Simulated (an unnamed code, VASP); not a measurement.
## InBiH2 in VASP and in the unnamed code

```
In Bi H
1.0
     4.83441    0.00000    0.00000
    -2.41720    4.18672    0.00000
     0.00000    0.00000   32.00000
In Bi H
1 1 2
Direct
  0.33333 0.66667 0.51360
  0.66667 0.33333 0.48616
  0.33333 0.66667 0.56818
  0.66667 0.33333 0.43019
```

Alike in both runs: task single point; functional PBE; dispersion D3(BJ); k mesh 9 × 9 × 1; occupations gaussian, width 0.02 eV; no spin polarisation.

|  | VASP | unnamed code |
| --- | --- | --- |
| version | VASP 6.6.1 | unnamed code |
| potentials or method | VASP PAW PBE potentials, release 64 (In_d, Bi_d, H) | scalar-relativistic, plane waves, PAW |
| plane-wave cutoff (eV) | 520 | 420 |
| valence electrons in the cell | 30 | 30 |

VASP gave:

| Item | Value |
| --- | --- |
| gap on the k mesh at the Fermi level (eV) | 0.32 |
| least direct gap on the mesh (eV) | 0.32 |
| rms of the force components (eV/Å) | 0.005 |
| dispersion energy (meV/atom) | -86.5 |

Task: What did the unnamed code give for the same quantities?

Result: gap on the k mesh at the Fermi level (eV): 0.32; least direct gap on the mesh (eV): 0.32; rms of the force components (eV/Å): 0.000; dispersion energy (meV/atom): -86.5.

Atom by atom the forces differ by 0.005 eV/Å (rms over components).

Caveats: spin-orbit coupling is left out, which as a rule narrows the gap of such compounds by several tenths of an eV. A hybrid or GW would open this gap; PBE tends to underestimate it.
